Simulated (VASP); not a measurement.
Output of a VASP run:

OUTCAR:
```
 ion  position               nearest neighbor table
   1  0.000  0.000  0.250-   7 2.38   7 2.38   7 2.38
   2  0.000  0.000  0.750-   8 2.38   8 2.38   8 2.38
   3  0.333  0.667  0.584-   6 2.45   7 2.46   8 2.68   8 2.68   8 2.68
   4  0.667  0.333  0.416-   5 2.45   8 2.46   7 2.68   7 2.68   7 2.68
   5  0.667  0.333  0.084-   4 2.45   8 2.46   7 2.68   7 2.68   7 2.68
   6  0.333  0.667  0.916-   3 2.45   7 2.46   8 2.68   8 2.68   8 2.68
   7  0.333  0.667  0.250-   1 2.38   1 2.38   1 2.38   6 2.46   3 2.46   4 2.68   5 2.68   4 2.68
                             5 2.68   4 2.68   5 2.68
   8  0.667  0.333  0.750-   2 2.38   2 2.38   2 2.38   5 2.46   4 2.46   6 2.68   3 2.68   6 2.68
                             3 2.68   6 2.68   3 2.68
  LATTYP: Found a hexagonal cell.
 ALAT       =     4.1218050000
 C/A-ratio  =     1.7887122268
 Subroutine PRICEL returns:
 Original cell was already a primitive cell.
 Subroutine GETGRP returns: Found 24 space group operations
The static configuration has the point symmetry D_3d.
 The point group associated with its full space group is D_6h.
The dynamic configuration has the point symmetry D_3d.
 Subroutine INISYM returns: Found 24 space group operations
 Subroutine IBZKPT returns following result:
 Found     10 irreducible k-points:

 Following reciprocal coordinates:
            Coordinates               Weight
  0.000000  0.000000  0.000000      1.000000
  0.200000 -0.000000  0.000000      6.000000
  0.400000  0.000000  0.000000      6.000000
  0.200000  0.200000  0.000000      6.000000
  0.400000  0.200000  0.000000      6.000000
  0.000000  0.000000  0.333333      2.000000
  0.200000 -0.000000  0.333333     12.000000
  0.400000  0.000000  0.333333     12.000000
  0.200000  0.200000  0.333333     12.000000
  0.400000  0.200000  0.333333     12.000000
   k-points           NKPTS =     10   k-points in BZ     NKDIM =     10   number of bands    NBANDS=     19
   number of dos      NEDOS =    301   number of ions     NIONS =      8
   total plane-waves  NPLWV =  37632
   dimension x,y,z NGX =    28 NGY =   28 NGZ =   48
   dimension x,y,z NGXF=    56 NGYF=   56 NGZF=   96
   ions per type =               6   2
   PREC   = accura    normal or accurate (medium, high low for compatibility)
   ISTART =      0    job   : 0-new  1-cont  2-samecut
   ICHARG =      2    charge: 1-file 2-atom 10-const
   ISPIN  =      1    spin polarized calculation?
   LNONCOLLINEAR =      F non collinear calculations
   LSORBIT =      F    spin-orbit coupling
   INIWAV =      1    electr: 0-lowe 1-rand  2-diag
   ENCUT  =  400.0 eV  29.40 Ry    5.42 a.u.   6.72  6.72 12.02*2*pi/ulx,y,z
   NELM   =    100;   NELMIN=  2; NELMDL= -5     # of ELM steps
   EDIFF  = 0.1E-05   stopping-criterion for ELM
   LREAL  =      F    real-space projection
   NLSPLINE    = F    spline interpolate recip. space projectors
   LMAXMIX     =    2 max onsite mixed and CHGCAR
   VOSKOWN=      0    Vosko Wilk Nusair interpolation
   EDIFFG = 0.1E-04   stopping-criterion for IOM
   NSW    =      0    number of steps for IOM
   NBLOCK =      1;   KBLOCK =      1    inner block; outer block
   IBRION =     -1    ionic relax: 0-MD 1-quasi-New 2-CG
   NFREE  =      0    steps in history (QN), initial steepest desc. (CG)
   ISIF   =      2    stress and relaxation
   ISYM   =      2    0-nonsym 1-usesym 2-fastsym
   TEIN   =    0.0    initial temperature
   TEBEG  =    0.0;   TEEND  =   0.0 temperature during run
   SMASS  =  -3.00    Nose mass-parameter (am)
   PSTRESS=    0.0 pullay stress
   NELECT =      28.0000    total number of electrons
   EFERMI =   0.00;   METHOD = LEGACY
   ISMEAR =     0;   SIGMA  =   0.01  broadening in eV -4-tet -1-fermi 0-gaus
   IALGO  =     38    algorithm
   LDIAG  =      T    sub-space diagonalisation (order eigenvalues)
   IMIX   =      4    mixing-type and parameters
     AMIX     =   0.40;   BMIX     =  1.00
     AMIX_MAG =   1.60;   BMIX_MAG =  1.00
     AMIN     =   0.10
   GGA     = CA    functional components
   VOSKOWN =     0    Vosko Wilk Nusair interpolation
   LHFCALC =     F    Hartree Fock is set to
   LHFONE  =     F    Hartree Fock one center treatment
...
```

File OSZICAR:
```
       N       E                     dE             d eps       ncg     rms          rms(c)
DAV:   1     0.135721493860E+03    0.13572E+03   -0.11194E+04   380   0.132E+03
DAV:   2    -0.554057797487E+01   -0.14126E+03   -0.13572E+03   469   0.316E+02
DAV:   3    -0.291511598071E+02   -0.23611E+02   -0.23531E+02   671   0.755E+01
DAV:   4    -0.313020534851E+02   -0.21509E+01   -0.21456E+01   548   0.333E+01
DAV:   5    -0.314689331389E+02   -0.16688E+00   -0.16685E+00   608   0.713E+00    0.569E+00
DAV:   6    -0.306118611723E+02    0.85707E+00   -0.19476E+00   434   0.497E+00    0.371E+00
DAV:   7    -0.305011869918E+02    0.11067E+00   -0.71712E-01   528   0.297E+00    0.167E+00
DAV:   8    -0.304961451321E+02    0.50419E-02   -0.14331E-01   439   0.193E+00    0.442E-01
DAV:   9    -0.304943950002E+02    0.17501E-02   -0.14690E-02   504   0.544E-01    0.191E-01
DAV:  10    -0.304945693960E+02   -0.17440E-03   -0.15556E-03   573   0.238E-01    0.598E-02
DAV:  11    -0.304945608809E+02    0.85151E-05   -0.97572E-05   536   0.507E-02    0.147E-02
DAV:  12    -0.304945611145E+02   -0.23364E-06   -0.53478E-06   597   0.144E-02
   1 F= -.30494561E+02 E0= -.30494561E+02  d E =-.588587E-56
```

File OUTCAR:
```
------------------------ aborting loop because EDIFF is reached ----------------------------------------
  FORCE on cell =-STRESS in cart. coord.  units (eV):
  Direction    XX          YY          ZZ          XY          YZ          ZX
  --------------------------------------------------------------------------------------
  Total       -1.9124463     -1.9124465     -2.1911491     -0.0000003      0.0000000      0.0000000
  in kB      -28.2466128    -28.2466154    -32.3630216     -0.0000040      0.0000000      0.0000000
  external PRESSURE =     -29.6187500 kB  Pullay stress =       0.0000000 kB
  volume of cell :      108.48
      direct lattice vectors                 reciprocal lattice vectors
     4.121805000  0.000000000  0.000000000     0.242612157  0.140072154  0.000000000
    -2.060902000  3.569588000  0.000000000     0.000000000  0.280144375  0.000000000
     0.000000000  0.000000000  7.372723000     0.000000000  0.000000000  0.135635097
 POSITION                                       TOTAL-FORCE (eV/Angst)
 -----------------------------------------------------------------------------------
      0.00000      0.00000      1.84318        -0.000000     -0.000000      0.000000
      0.00000      0.00000      5.52954        -0.000000     -0.000000      0.000000
     -0.00000      2.37973      4.30272         0.000000      0.000000      0.049804
      2.06090      1.18986      3.07000        -0.000000      0.000000     -0.049804
      2.06090      1.18986      0.61636        -0.000000      0.000000      0.049804
     -0.00000      2.37973      6.75636         0.000000     -0.000000     -0.049804
     -0.00000      2.37973      1.84318        -0.000000      0.000000      0.000000
      2.06090      1.18986      5.52954         0.000000     -0.000000      0.000000
 -----------------------------------------------------------------------------------
    total drift:                               -0.002334      0.001348     -0.000554
  FREE ENERGIE OF THE ION-ELECTRON SYSTEM (eV)
  ---------------------------------------------------
  free  energy   TOTEN  =       -30.4945611145 eV

  energy  without entropy=      -30.4945611145  energy(sigma->0) =      -30.49456111
```
(Selected blocks of OUTCAR.)

POSCAR:
```
Li3P
1
    4.1218050000     0.0000000000     0.0000000000
   -2.0609020000     3.5695880000     0.0000000000
    0.0000000000     0.0000000000     7.3727230000
Li P
6 2
Direct
  0.0000000000   0.0000000000   0.2500000000
  0.0000000000   0.0000000000   0.7500000000
  0.3333330000   0.6666670000   0.5836000000
  0.6666670000   0.3333330000   0.4164000000
  0.6666670000   0.3333330000   0.0836000000
  0.3333330000   0.6666670000   0.9164000000
  0.3333330000   0.6666670000   0.2500000000
  0.6666670000   0.3333330000   0.7500000000
```

**Question.** Reconstruct the remaining input files.

**Answer.** Several could match; the one computed here: the input of the run itself, LDA (Ceperley-Alder, Perdew-Zunger), plane waves, VASP's LDA PAW potentials (set 64).

### INCAR
```
EDIFF  =  1E-6   ! SCF stop (eV)
ISIF  =  2   ! forces and stress, cell fixed
ENCUT  =  400   ! plane-wave cut-off (eV)
LREAL  =  F
SIGMA  =  0.01   ! width (eV)
ISMEAR  =  0
NELM  =  100   ! most electronic steps
PREC  =  Accurate
ALGO  =  Normal   ! blocked Davidson
LCHARG  =  F
LWAVE  =  F
LASPH  =  T   ! aspherical one-centre terms
SYSTEM  =  Li3P
```

KPOINTS:
```
Automatic mesh
0
Gamma
5 5 3
0 0 0
```

POTCAR, in this order: Li_sv P (LDA.64 set). Program: vasp_std.

At this cut-off the stress carries a Pulay error, which pulls relaxed volumes low.

The structure comes from a computed database's Li3P entry (P6_3/mmc); how it stands against other phases isn't given here. The cell was not relaxed at this level.
